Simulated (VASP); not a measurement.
## Fermi-Dirac smearing in Au

How do entropy and free energy of the electrons in Au grow with the Fermi-Dirac width, and how far does the Sommerfeld expansion hold?

Main program and level: VASP 6.6.1; PBEsol; plane waves and PAW (Au), in the first sound run; inputs show where later runs differ.

This is a report of a sequence of runs, with most program output left out.

### Step 1. Set-up

It takes space group Fm-3m (No. 225, cubic). The conventional cell has a = 4.080 Å, b = 4.080 Å, c = 4.080 Å, α = 90.00°, β = 90.00°, γ = 90.00°. Nearest to Au lie 12 Au at 2.88 Å.

As a file:

```
Au
1.0
     0.00000    2.04000    2.04000
     2.04000    0.00000    2.04000
     2.04000    2.04000    0.00000
Au
1
Direct
  0.00000 0.00000 0.00000
```

### Step 2. Relax the crystal, PBEsol

The cell is relaxed and then held.

Level: PBEsol; plane waves and PAW (Au).

INCAR

```
SYSTEM = Au
PREC = Accurate
ENCUT = 450
EDIFF = 1E-07
NELM = 120
ISMEAR = 1
SIGMA = 0.15
LREAL = .FALSE.
ALGO = Normal
GGA = PS
NBANDS = 11
LASPH = .TRUE.
LORBIT = 11
LWAVE = .FALSE.
LCHARG = .FALSE.
KPAR = 8
IBRION = 2
NSW = 40
ISIF = 3
EDIFFG = -0.005
POTIM = 0.4
```

POSCAR

```
Au
1.0
    0.0000000000      2.0400000000      2.0400000000
    2.0400000000      0.0000000000      2.0400000000
    2.0400000000      2.0400000000      0.0000000000
Au
1
Direct
    0.0000000000      0.0000000000      0.0000000000
```

KPOINTS

```
Automatic mesh
0
Gamma
18 18 18
0 0 0
```

PAW data sets: Au (PBE family, release 64).

The run is started by

```bash
> mpirun -np 8 vasp_std
```

Elapsed: 10 s, on 8 MPI ranks of AMD EPYC 7R13 (Zen 3), shared host; peak memory 0.99 GiB; 60 s of CPU time.

Numbers from this step:

```
energy(sigma→0) of the program : -3.9245 eV
stress, compression positive   : xx, yy, zz 0.00, 0.00, 0.00 GPa
volume                         : 17.009 Å³
ionic steps                    : 3
```

### Step 3. Tetrahedra, PBEsol

Tetrahedra give the density of states at the Fermi level without smearing.

Level: PBEsol; plane waves and PAW (Au).

INCAR

```
SYSTEM = Au
PREC = Accurate
ENCUT = 450
EDIFF = 1E-08
NELM = 100
ISMEAR = -5
SIGMA = 0.15
LREAL = .FALSE.
ALGO = Normal
GGA = PS
NBANDS = 13
LASPH = .TRUE.
LORBIT = 11
LWAVE = .FALSE.
LCHARG = .FALSE.
KPAR = 2
ISIF = 2
NEDOS = 3001
```

POSCAR

```
Au
1.0
    0.0000000000      2.0411959244      2.0411959244
    2.0411959244      0.0000000000      2.0411959244
    2.0411959244      2.0411959244      0.0000000000
Au
1
Direct
    0.0000000000      0.0000000000      0.0000000000
```

KPOINTS

```
Automatic mesh
0
Gamma
32 32 32
0 0 0
```

The run is started by

```bash
> mpirun -np 2 vasp_std
```

It took 61 s on 2 MPI ranks; peak memory 0.46 GiB.

This run gave:

- energy(sigma→0) of the program: -3.9240 eV

The run ends at a pressure of -0.14 GPa.

### Step 4. Electron temperature, PBEsol

One member in full: SIGMA = 0.15 eV.

Level: PBEsol; plane waves and PAW (Au).

Edit INCAR of step 3 so:

```diff
@@ -5,3 +5,3 @@
 NELM = 100
-ISMEAR = -5
+ISMEAR = -1
 SIGMA = 0.15
@@ -17,2 +17 @@
 ISIF = 2
-NEDOS = 3001
```

POSCAR is that of step 3.

KPOINTS is that of step 3.

The run is started by

```bash
> mpirun -np 2 vasp_std
```

Wall time 59 s (2 MPI ranks); peak memory 0.43 GiB; 93 s of CPU time.

Numbers from this step:

```
energy(sigma→0) of the program : -3.9240 eV
stress, compression positive   : xx, yy, zz -0.07, -0.07, -0.07 GPa
```

The run ends at a pressure of -0.07 GPa.

### Step 5. The whole series

The other members went through these steps as far as the tables show, on the same mesh; 6 runs are not shown. The session took 0.29 core hours (wall time by ranks) on a shared machine.

```
width kT (eV)  temperature (K)  free energy less that of the narrowest width (meV/atom)  TS (meV/atom)  pressure (GPa)  shift of the Fermi level (eV)
        0.025              290                                                    0.000          0.414          -0.168                          0.000
        0.050              580                                                   -0.666          1.909          -0.151                          0.007
        0.075              870                                                   -1.945          4.823          -0.133                          0.009
        0.100             1160                                                        ?              ?          -0.115                          0.009
        0.150             1741                                                   -9.623         20.878          -0.074                          0.009
        0.200             2321                                                  -17.777         37.411          -0.021                          0.008
        0.300             3481                                                  -41.593         87.902           0.143                          0.013
```

### Step 6. The Sommerfeld expansion

At low temperature TS = (π²/3) g (kT)², so TS, twice the difference of energy(sigma→0) and the free energy, over (π²/3)(kT)² is an effective density of states: 0.201, 0.232, 0.261, 0.282, 0.284, 0.297 states/eV/atom in the rows shown.

A least-squares parabola through the 6 rows shown, with σ the width in eV: g = − 1.777 σ² + 0.8754 σ + 0.1905 (states/eV/atom), r.m.s. residual 0.0085 states/eV/atom.

For the withheld row, σ = 0.1, the fit gives 0.260 states/eV/atom.

### Step 7. The withheld row

The calculation gives 0.274 states/eV/atom, so the prediction is 0.014 states/eV/atom too low, within twice the residual of the fit.

The parabola in σ is an empirical guide, not the expansion itself. Tetrahedra give g = 0.285 states/eV/atom at the Fermi level, the limit that the series should reach at zero width.

### Step 8. Outcome

```json
{
  "density of states at the Fermi level, tetrahedra": "0.28 states/eV/atom",
  "Sommerfeld coefficient from it": "0.67 mJ per mole of atoms and K²",
  "pressure at the widest setting": "0.14 GPa",
  "error of the predicted g": "-0.014 states/eV/atom"
}
```

**Reading.** Against the tetrahedron value, the effective density of states stands at -29 % at 0.025 eV, -18 % at 0.05 eV, -4 % at 0.1 eV, +4 % at 0.3 eV. The leading term holds within a tenth at the widest setting. The narrow rows do not close in on the tetrahedron value; no test of the mesh was run. Spin-orbit coupling is left out. The bare coefficient lacks the electron-phonon enhancement of measured heat capacities.

[Lines on the potential files, build, host, timing and source positions are cut from VASP's logs without a mark.]

[Logs are printed without paths, hosts, clocks, repeated set-up lines and the standing remarks that a program may print on its own settings, such as how far it seeks lower states.]

[Hosts, paths, dates, database ids (printed as entryN), source tags and the programs' standing remarks are cut or masked in the printed files.]

[In band tables of VASP the shares of atoms and orbitals are scaled to a sum of 1 inside the atoms' spheres.]
